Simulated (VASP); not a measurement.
Method: PBE GGA, VASP's PBE PAW potentials (set 64) (plane waves; VASP 6.6.1).

Input for VASP

INCAR:
```
ALGO=Fast
EDIFF=1E-5
EDIFFG=-0.03
ENCUT=400
GGA=PE
IBRION=2
ISIF=2
ISMEAR=0
ISPIN=2
ISYM=0
LASPH=.TRUE.
LCHARG=.FALSE.
LMAXMIX=4
LORBIT=10
LREAL=Auto
LWAVE=.FALSE.
MAGMOM=72*0.0139
NELECT=641.0
NELM=100
NELMIN=4
NSW=60
NUPDOWN=1
PREC=Normal
SIGMA=0.05
SYSTEM=Zn36HO35
```

### KPOINTS
```
Automatic mesh
0
Gamma
1 1 1
0 0 0
```

**POSCAR**
```
Zn36HO35
1
    4.9323206900    -8.5430313936     0.0000000000
    4.9323206900     8.5430313936     0.0000000000
    0.0000000000     0.0000000000    10.5847753959
Zn O H
36 35 1
Direct
  0.2222220000   0.1111110000   0.2500000000
  0.1111110000   0.2222220000   0.0000000000
  0.2222220000   0.1111110000   0.7500000000
  0.1111110000   0.2222220000   0.5000000000
  0.2222220000   0.4444440000   0.2500000000
  0.1111110000   0.5555560000   0.0000000000
  0.2222220000   0.4444440000   0.7500000000
  0.1111110000   0.5555560000   0.5000000000
  0.2222220000   0.7777780000   0.2500000000
  0.1111110000   0.8888890000   0.0000000000
  0.2222220000   0.7777780000   0.7500000000
  0.1111110000   0.8888890000   0.5000000000
  0.5555560000   0.1111110000   0.2500000000
  0.4444440000   0.2222220000   0.0000000000
  0.5555560000   0.1111110000   0.7500000000
  0.4399390000   0.2204020000   0.5044640000
  0.5571130000   0.4459570000   0.2461390000
  0.4444440000   0.5555560000   0.0000000000
  0.5555560000   0.4444440000   0.7500000000
  0.4409530000   0.5487960000   0.4999970000
  0.5555560000   0.7777780000   0.2500000000
  0.4444440000   0.8888890000   0.0000000000
  0.5555560000   0.7777780000   0.7500000000
  0.4444440000   0.8888890000   0.5000000000
  0.8888890000   0.1111110000   0.2500000000
  0.7777780000   0.2222220000   0.0000000000
  0.8888890000   0.1111110000   0.7500000000
  0.7777780000   0.2222220000   0.5000000000
  0.8888890000   0.4444440000   0.2500000000
  0.7777780000   0.5555560000   0.0000000000
  0.8888890000   0.4444440000   0.7500000000
  0.7833130000   0.5577550000   0.5017250000
  0.8888890000   0.7777780000   0.2500000000
  0.7777780000   0.8888890000   0.0000000000
  0.8888890000   0.7777780000   0.7500000000
  0.7777780000   0.8888890000   0.5000000000
  0.2222220000   0.1111110000   0.4410000000
  0.1111110000   0.2222220000   0.1910000000
  0.2222220000   0.1111110000   0.9410000000
  0.1111110000   0.2222220000   0.6910000000
  0.2222220000   0.4444440000   0.4410000000
  0.1111110000   0.5555560000   0.1910000000
  0.2222220000   0.4444440000   0.9410000000
  0.1111110000   0.5555560000   0.6910000000
  0.2222220000   0.7777780000   0.4410000000
  0.1111110000   0.8888890000   0.1910000000
  0.2222220000   0.7777780000   0.9410000000
  0.1111110000   0.8888890000   0.6910000000
  0.5555560000   0.1111110000   0.4410000000
  0.4444440000   0.2222220000   0.1910000000
  0.5555560000   0.1111110000   0.9410000000
  0.4444440000   0.2222220000   0.6910000000
  0.4444440000   0.5555560000   0.1910000000
  0.5555560000   0.4444440000   0.9410000000
  0.4444440000   0.5555560000   0.6910000000
  0.5555560000   0.7777780000   0.4410000000
  0.4444440000   0.8888890000   0.1910000000
  0.5555560000   0.7777780000   0.9410000000
  0.4444440000   0.8888890000   0.6910000000
  0.8888890000   0.1111110000   0.4410000000
  0.7777780000   0.2222220000   0.1910000000
  0.8888890000   0.1111110000   0.9410000000
  0.7777780000   0.2222220000   0.6910000000
  0.8888890000   0.4444440000   0.4410000000
  0.7777780000   0.5555560000   0.1910000000
  0.8888890000   0.4444440000   0.9410000000
  0.7777780000   0.5555560000   0.6910000000
  0.8888890000   0.7777780000   0.4410000000
  0.7777780000   0.8888890000   0.1910000000
  0.8888890000   0.7777780000   0.9410000000
  0.7777780000   0.8888890000   0.6910000000
  0.5579820000   0.4449110000   0.4448910000
```

POTCAR, in this order: Zn O H (PBE.64 set). Program: vasp_gam.

Output of the run:

OSZICAR:
```
...
RMM:  16    -0.318025432417E+03   -0.26284E-04   -0.14491E-04  1233   0.160E-02    0.127E-02
RMM:  17    -0.318025434982E+03   -0.25648E-05   -0.22039E-05   990   0.786E-03
   1 F= -.31802543E+03 E0= -.31801134E+03  d E =-.318025E+03  mag=     1.0000
       N       E                     dE             d eps       ncg     rms          rms(c)
DAV:   1    -0.318028784598E+03   -0.33522E-02   -0.68556E+01  1704   0.155E+01    0.171E+00
RMM:   2    -0.318180837352E+03   -0.15205E+00   -0.17557E+00  1540   0.265E+00    0.142E+00
RMM:   3    -0.318185417099E+03   -0.45797E-02   -0.19473E-01  1540   0.937E-01    0.725E-01
RMM:   4    -0.318182389762E+03    0.30273E-02   -0.24492E-02  1607   0.349E-01    0.570E-01
RMM:   5    -0.318180776081E+03    0.16137E-02   -0.88247E-03  1540   0.178E-01    0.172E-01
RMM:   6    -0.318180891001E+03   -0.11492E-03   -0.22038E-03  1542   0.874E-02    0.122E-01
RMM:   7    -0.318180834571E+03    0.56430E-04   -0.51781E-04  1570   0.442E-02    0.449E-02
RMM:   8    -0.318180845959E+03   -0.11388E-04   -0.15963E-04  1453   0.210E-02    0.259E-02
RMM:   9    -0.318180846228E+03   -0.26944E-06   -0.34886E-05  1056   0.103E-02
   2 F= -.31818085E+03 E0= -.31816670E+03  d E =-.155411E+00  mag=     1.0000
       N       E                     dE             d eps       ncg     rms          rms(c)
DAV:   1    -0.318180425634E+03    0.42032E-03   -0.14917E+00  1688   0.229E+00    0.259E-01
RMM:   2    -0.318183640657E+03   -0.32150E-02   -0.37147E-02  1540   0.390E-01    0.219E-01
RMM:   3    -0.318183733137E+03   -0.92480E-04   -0.41050E-03  1540   0.137E-01    0.112E-01
RMM:   4    -0.318183664147E+03    0.68990E-04   -0.49077E-04  1564   0.476E-02    0.843E-02
RMM:   5    -0.318183633648E+03    0.30499E-04   -0.18385E-04  1479   0.250E-02    0.228E-02
RMM:   6    -0.318183635664E+03   -0.20159E-05   -0.34562E-05  1090   0.117E-02
   3 F= -.31818364E+03 E0= -.31816949E+03  d E =-.158201E+00  mag=     1.0000
       N       E                     dE             d eps       ncg     rms          rms(c)
DAV:   1    -0.318188177311E+03   -0.45437E-02   -0.50180E+00  1624   0.424E+00    0.392E-01
RMM:   2    -0.318196710529E+03   -0.85332E-02   -0.92906E-02  1540   0.653E-01    0.279E-01
RMM:   3    -0.318197229157E+03   -0.51863E-03   -0.11378E-02  1540   0.232E-01    0.138E-01
RMM:   4    -0.318197193153E+03    0.36004E-04   -0.14230E-03  1565   0.891E-02    0.105E-01
RMM:   5    -0.318197150990E+03    0.42163E-04   -0.38732E-04  1539   0.455E-02    0.380E-02
RMM:   6    -0.318197161177E+03   -0.10187E-04   -0.11888E-04  1420   0.190E-02    0.200E-02
RMM:   7    -0.318197159655E+03    0.15219E-05   -0.24399E-05  1002   0.872E-03
   4 F= -.31819716E+03 E0= -.31818299E+03  d E =-.135240E-01  mag=     1.0000
       N       E                     dE             d eps       ncg     rms          rms(c)
DAV:   1    -0.318195923892E+03    0.12373E-02   -0.24080E+00  1624   0.294E+00    0.269E-01
RMM:   2    -0.318200068752E+03   -0.41449E-02   -0.45002E-02  1540   0.455E-01    0.193E-01
RMM:   3    -0.318200318173E+03   -0.24942E-03   -0.55132E-03  1540   0.162E-01    0.974E-02
RMM:   4    -0.318200298798E+03    0.19375E-04   -0.69691E-04  1569   0.622E-02    0.733E-02
RMM:   5    -0.318200277459E+03    0.21339E-04   -0.19028E-04  1483   0.317E-02    0.271E-02
RMM:   6    -0.318200282746E+03   -0.52871E-05   -0.59297E-05  1235   0.133E-02
   5 F= -.31820028E+03 E0= -.31818609E+03  d E =-.166471E-01  mag=     1.0000
       N       E                     dE             d eps       ncg     rms          rms(c)
DAV:   1    -0.318201307167E+03   -0.10297E-02   -0.18813E+00  1624   0.257E+00    0.214E-01
RMM:   2    -0.318204369362E+03   -0.30622E-02   -0.32987E-02  1540   0.369E-01    0.139E-01
RMM:   3    -0.318204559633E+03   -0.19027E-03   -0.41053E-03  1540   0.134E-01    0.754E-02
RMM:   4    -0.318204545015E+03    0.14618E-04   -0.46239E-04  1541   0.507E-02    0.540E-02
RMM:   5    -0.318204526620E+03    0.18395E-04   -0.12265E-04  1411   0.261E-02    0.229E-02
RMM:   6    -0.318204529990E+03   -0.33707E-05   -0.42110E-05  1153   0.115E-02
   6 F= -.31820453E+03 E0= -.31819034E+03  d E =-.424724E-02  mag=     1.0000
       N       E                     dE             d eps       ncg     rms          rms(c)
DAV:   1    -0.318201643927E+03    0.28827E-02   -0.26712E+00  1576   0.306E+00    0.260E-01
RMM:   2    -0.318206004556E+03   -0.43606E-02   -0.46987E-02  1541   0.439E-01    0.169E-01
RMM:   3    -0.318206282068E+03   -0.27751E-03   -0.58638E-03  1540   0.161E-01    0.900E-02
RMM:   4    -0.318206264322E+03    0.17745E-04   -0.66055E-04  1547   0.605E-02    0.645E-02
RMM:   5    -0.318206239841E+03    0.24482E-04   -0.17286E-04  1472   0.309E-02    0.272E-02
RMM:   6    -0.318206244690E+03   -0.48492E-05   -0.59334E-05  1245   0.137E-02
   7 F= -.31820624E+03 E0= -.31819206E+03  d E =-.596194E-02  mag=     1.0000
       N       E                     dE             d eps       ncg     rms          rms(c)
DAV:   1    -0.318206265908E+03   -0.26067E-04   -0.23143E+00  1624   0.281E+00    0.195E-01
RMM:   2    -0.318208666129E+03   -0.24002E-02   -0.26741E-02  1540   0.348E-01    0.130E-01
RMM:   3    -0.318208797958E+03   -0.13183E-03   -0.33380E-03  1540   0.126E-01    0.703E-02
RMM:   4    -0.318208782437E+03    0.15522E-04   -0.42832E-04  1541   0.494E-02    0.517E-02
RMM:   5    -0.318208767723E+03    0.14714E-04   -0.12027E-04  1414   0.245E-02    0.166E-02
RMM:   6    -0.318208770888E+03   -0.31644E-05   -0.34571E-05  1103   0.104E-02
   8 F= -.31820877E+03 E0= -.31819459E+03  d E =-.252620E-02  mag=     1.0000
       N       E                     dE             d eps       ncg     rms          rms(c)
DAV:   1    -0.318208328345E+03    0.43938E-03   -0.65848E-01  1688   0.150E+00    0.106E-01
RMM:   2    -0.318209020071E+03   -0.69173E-03   -0.76829E-03  1540   0.186E-01    0.707E-02
RMM:   3    -0.318209059536E+03   -0.39465E-04   -0.95722E-04  1540   0.672E-02    0.381E-02
RMM:   4    -0.318209055712E+03    0.38245E-05   -0.12383E-04  1456   0.265E-02    0.280E-02
RMM:   5    -0.318209051958E+03    0.37532E-05   -0.34720E-05  1122   0.132E-02
   9 F= -.31820905E+03 E0= -.31819487E+03  d E =-.280727E-02  mag=     1.0000
       N       E                     dE             d eps       ncg     rms          rms(c)
DAV:   1    -0.318208889363E+03    0.16635E-03   -0.78824E-01  1608   0.167E+00    0.133E-01
RMM:   2    -0.318209945447E+03   -0.10561E-02   -0.11461E-02  1540   0.228E-01    0.941E-02
RMM:   3    -0.318210013292E+03   -0.67844E-04   -0.14355E-03  1540   0.818E-02    0.483E-02
RMM:   4    -0.318210008978E+03    0.43136E-05   -0.17757E-04  1486   0.313E-02    0.372E-02
RMM:   5    -0.318210003204E+03    0.57743E-05   -0.50376E-05  1243   0.164E-02
  10 F= -.31821000E+03 E0= -.31819582E+03  d E =-.951245E-03  mag=     1.0000
       N       E                     dE             d eps       ncg     rms          rms(c)
DAV:   1    -0.318209861377E+03    0.14760E-03   -0.17127E-01  1624   0.777E-01    0.653E-02
RMM:   2    -0.318210089068E+03   -0.22769E-03   -0.24797E-03  1540   0.106E-01    0.469E-02
RMM:   3    -0.318210104798E+03   -0.15730E-04   -0.31383E-04  1512   0.380E-02    0.229E-02
RMM:   4    -0.318210104588E+03    0.21033E-06   -0.40242E-05  1123   0.146E-02
  11 F= -.31821010E+03 E0= -.31819592E+03  d E =-.105263E-02  mag=     1.0000
       N       E                     dE             d eps       ncg     rms          rms(c)
DAV:   1    -0.318209966920E+03    0.13788E-03   -0.62685E-01  1608   0.149E+00    0.113E-01
RMM:   2    -0.318210778172E+03   -0.81125E-03   -0.87524E-03  1540   0.201E-01    0.774E-02
RMM:   3    -0.318210830156E+03   -0.51984E-04   -0.11217E-03  1540   0.742E-02    0.399E-02
RMM:   4    -0.318210827972E+03    0.21836E-05   -0.13818E-04  1469   0.288E-02    0.321E-02
RMM:   5    -0.318210822763E+03    0.52091E-05   -0.37279E-05  1137   0.143E-02
  12 F= -.31821082E+03 E0= -.31819664E+03  d E =-.718175E-03  mag=     1.0000
```

File OUTCAR:
```
------------------------ aborting loop because EDIFF is reached ----------------------------------------
  FORCE on cell =-STRESS in cart. coord.  units (eV):
  Direction    XX          YY          ZZ          XY          YZ          ZX
  --------------------------------------------------------------------------------------
  Total      -37.8234631    -37.3519823    -39.3758867      0.0033329     -0.0268072     -0.0076255
  in kB      -67.9355227    -67.0886862    -70.7238637      0.0059862     -0.0481490     -0.0136964
  external PRESSURE =     -68.5826909 kB  Pullay stress =       0.0000000 kB
  volume of cell :      892.02
      direct lattice vectors                 reciprocal lattice vectors
     4.932320690 -8.543031394  0.000000000     0.101372160 -0.058527234  0.000000000
     4.932320690  8.543031394  0.000000000     0.101372160  0.058527234  0.000000000
     0.000000000  0.000000000 10.584775396     0.000000000  0.000000000  0.094475316
  FREE ENERGIE OF THE ION-ELECTRON SYSTEM (eV)
  ---------------------------------------------------
  free  energy   TOTEN  =      -318.2108227630 eV

  energy  without entropy=     -318.1824634106  energy(sigma->0) =     -318.19664309

 total charge

# of ion       s       p       d       tot
------------------------------------------
    1        0.436   0.451   9.886  10.772
    2        0.437   0.450   9.882  10.769
    3        0.437   0.447   9.882  10.766
    4        0.435   0.448   9.886  10.770
    5        0.436   0.451   9.886  10.772
    6        0.437   0.450   9.882  10.769
    7        0.437   0.447   9.882  10.766
    8        0.438   0.442   9.881  10.761
    9        0.437   0.451   9.884  10.773
   10        0.437   0.450   9.882  10.769
   11        0.437   0.449   9.883  10.769
   12        0.438   0.442   9.881  10.762
   13        0.436   0.451   9.886  10.773
   14        0.438   0.449   9.882  10.769
   15        0.437   0.447   9.883  10.766
   16        0.461   0.432   9.857  10.750
   17        0.462   0.440   9.866  10.768
   18        0.438   0.449   9.882  10.770
   19        0.435   0.450   9.886  10.771
   20        0.461   0.432   9.856  10.749
   21        0.436   0.451   9.886  10.773
   22        0.437   0.450   9.882  10.769
   23        0.437   0.447   9.882  10.766
   24        0.438   0.442   9.881  10.761
   25        0.437   0.451   9.884  10.772
   26        0.437   0.450   9.882  10.769
   27        0.437   0.452   9.883  10.772
   28        0.435   0.449   9.886  10.770
   29        0.436   0.451   9.886  10.772
   30        0.438   0.449   9.882  10.769
   31        0.437   0.447   9.883  10.766
   32        0.461   0.432   9.857  10.750
   33        0.436   0.451   9.886  10.773
   34        0.437   0.450   9.882  10.770
   35        0.437   0.447   9.882  10.766
   36        0.435   0.448   9.886  10.770
   37        1.573   3.446   0.000   5.020
   38        1.571   3.453   0.000   5.024
   39        1.572   3.449   0.000   5.021
   40        1.571   3.452   0.000   5.023
   41        1.573   3.446   0.000   5.020
   42        1.571   3.452   0.000   5.024
   43        1.572   3.449   0.000   5.021
   44        1.572   3.450   0.000   5.021
   45        1.571   3.451   0.000   5.022
   46        1.571   3.452   0.000   5.023
   47        1.572   3.449   0.000   5.021
   48        1.572   3.450   0.000   5.021
   49        1.573   3.446   0.000   5.019
   50        1.572   3.451   0.000   5.024
   51        1.572   3.449   0.000   5.021
   52        1.572   3.448   0.000   5.020
   53        1.572   3.452   0.000   5.024
   54        1.572   3.448   0.000   5.020
   55        1.572   3.448   0.000   5.020
   56        1.573   3.446   0.000   5.019
   57        1.571   3.452   0.000   5.024
   58        1.572   3.449   0.000   5.021
   59        1.571   3.450   0.000   5.021
   60        1.571   3.454   0.000   5.024
   61        1.571   3.453   0.000   5.024
   62        1.572   3.451   0.000   5.022
   63        1.571   3.452   0.000   5.023
   64        1.573   3.446   0.000   5.019
   65        1.572   3.452   0.000   5.024
   66        1.572   3.449   0.000   5.021
   67        1.572   3.448   0.000   5.020
   68        1.573   3.446   0.000   5.020
   69        1.571   3.453   0.000   5.024
   70        1.572   3.449   0.000   5.021
   71        1.571   3.452   0.000   5.023
   72        0.485   0.006   0.000   0.491
--------------------------------------------------
tot         71.325 136.842 355.706 563.873

 magnetization (x)

# of ion       s       p       d       tot
------------------------------------------
    1       -0.001   0.000   0.007   0.007
    2       -0.001  -0.000   0.012   0.011
    3       -0.001  -0.000   0.008   0.007
    4       -0.001  -0.000   0.005   0.004
    5       -0.001   0.000   0.007   0.007
    6       -0.001  -0.000   0.012   0.010
    7       -0.001  -0.000   0.008   0.007
    8       -0.000  -0.000   0.004   0.003
    9       -0.001   0.000   0.009   0.008
...
```
(Selected blocks of OUTCAR.)

**CONTCAR**
```
Zn36HO35
   1.00000000000000
     4.9323206900000001   -8.5430313935999997    0.0000000000000000
     4.9323206900000001    8.5430313935999997    0.0000000000000000
     0.0000000000000000    0.0000000000000000   10.5847753958999995
  Zn              O               H
    36    35     1
Direct
     0.2204315356508915    0.1105048554196680    0.2499983419406043
     0.1108324571355938    0.2221196409886785    0.0001564828639546
     0.2218531911164590    0.1109253291955006    0.7509316610607606
     0.1095584924531375    0.2214339317032820    0.5019052770401273
     0.2203653676013171    0.4433118242618564    0.2499807578168677
     0.1114077680833730    0.5559547124473571    0.0003584140404012
     0.2220196866006834    0.4442874041457860    0.7507702721626189
     0.1116000153039235    0.5552890875935861    0.5004026739621624
     0.2221929303756086    0.7777490425684855    0.2508204805982569
     0.1113462828510235    0.8887162503203814    0.0004998129072014
     0.2222882085258023    0.7777973510413377    0.7504625774591721
     0.1111962480185115    0.8890446482555223    0.5004157127300962
     0.5565941193681331    0.1103674082134464    0.2500691319043301
     0.4437469889356721    0.2207156129429881    0.0010270274956350
     0.5556263909291939    0.1107383491918209    0.7509587992392839
     0.4408092447229586    0.2148162856344315    0.5025146058735883
     0.5556219925771574    0.4445447799052653    0.2381178484334484
     0.4436768323540981    0.5563339306061533    0.0009752351418097
     0.5556768037679021    0.4444766746814607    0.7540574345408535
     0.4418465523614156    0.5579963063516599    0.5018331320466083
     0.5565616041123137    0.7795143590485754    0.2499820658012030
     0.4440971486162115    0.8886722400390392    0.0005589165990826
     0.5554842575914443    0.7778707068115831    0.7508259599862125
     0.4444237899444792    0.8884133602882985    0.5004652471047792
     0.8886874792399876    0.1109167534020924    0.2503742365827438
     0.7778016014525091    0.2220275625794470    0.0002996829627927
     0.8887702421786713    0.1110061059813493    0.7509743602888522
     0.7783603178984162    0.2215557887536452    0.5020514481992422
     0.8898277586014762    0.4434595370643060    0.2499854644941803
     0.7794285499395097    0.5563586923108739    0.0010179638265975
     0.8892943203061668    0.4443121075077089    0.7509519201643420
     0.7854142102398044    0.5591891109654233    0.5024397714321283
     0.8897037242714195    0.7796417748258179    0.2499129341811934
     0.7777142217369909    0.8890062141361862    0.0001488710037628
     0.8892065661628075    0.7781662155899401    0.7509379434411979
     0.7782595615733434    0.8898638303636495    0.5019722635394418
     0.2240197239170600    0.1132036005670614    0.4401750554873108
     0.1108024798929581    0.2220636332800859    0.1897751952451532
     0.2227936141684778    0.1113249884214362    0.9405409722187218
     0.1111206702640501    0.2221945937899781    0.6909298719780784
     0.2243429337731033    0.4440298251670565    0.4401207101830195
     0.1112884942135517    0.5557588526316958    0.1901928285348588
     0.2228017258525612    0.4447680029979712    0.9403864454062386
     0.1111301220983042    0.5553627941863621    0.6899225840204886
     0.2221767472295988    0.7776659493551638    0.4402954074657255
     0.1112782560496255    0.8889270595943441    0.1903378049054253
     0.2222985422353563    0.7778064638060157    0.9399550959247313
     0.1110657833233076    0.8890376969324223    0.6899263085057868
     0.5557430987140143    0.1129186106666708    0.4402443652256486
     0.4448709795745729    0.2230357718562727    0.1932112493165782
     0.5551733188356469    0.1111945437760023    0.9405633355559680
     0.4455008604947746    0.2242071622619284    0.6889758634278769
     0.4447585599602022    0.5551696063624283    0.1930834535470421
     0.5556682025597148    0.4445087368182376    0.9434261518647736
     0.4454996676316014    0.5544619121074970    0.6886221068936320
     0.5556458902826257    0.7754640426980692    0.4401365787209556
     0.4442968013333664    0.8888439774611610    0.1903518990226099
     0.5551012986362125    0.7771739035637522    0.9404607608423339
     0.4446454092252454    0.8889454588742725    0.6899398472153340
     0.8885725492392295    0.1108234999562516    0.4399198863027696
     0.7777738213151935    0.2221636406527108    0.1899340250718907
     0.8888168382995230    0.1110310673238984    0.9403852315125615
     0.7776391957822397    0.2222905267656999    0.6910396769481147
     0.8871520889929135    0.4440975130360089    0.4401600152917706
     0.7771009203150803    0.5551924756819171    0.1931906321179472
     0.8887858726627653    0.4447526020457520    0.9405374269026128
     0.7759485796865253    0.5545473788257594    0.6888760179258899
     0.8869386394739915    0.7759430067325201    0.4400870181069955
     0.7777351710102414    0.8888871981502449    0.1897662124108569
     0.8887474736639275    0.7772745805136733    0.9405407247171138
     0.7775958710729459    0.8885918119355768    0.6910153939769721
     0.5549653356210941    0.4448387260674964    0.4460351183407641
```

At this cut-off the stress carries a Pulay error, which pulls relaxed volumes low. The cell is charged, with a uniform compensating background, so its total energy and pressure hold uncorrected terms from the charge and aren't those of an isolated defect. The supercell is sampled at Γ alone, which is coarse: total energies, pressure and levels can be off, energies of defects by several tenths of an eV.

The cell is a supercell with a defect, built from ZnO (wurtzite): H_O, charge +2. The unpaired spin is spread thinly over the oxygens, with none on the hydrogen: the second electron was taken from the valence band, so this is in effect H_O in charge +1 plus a delocalised hole, not a localised +2 state.
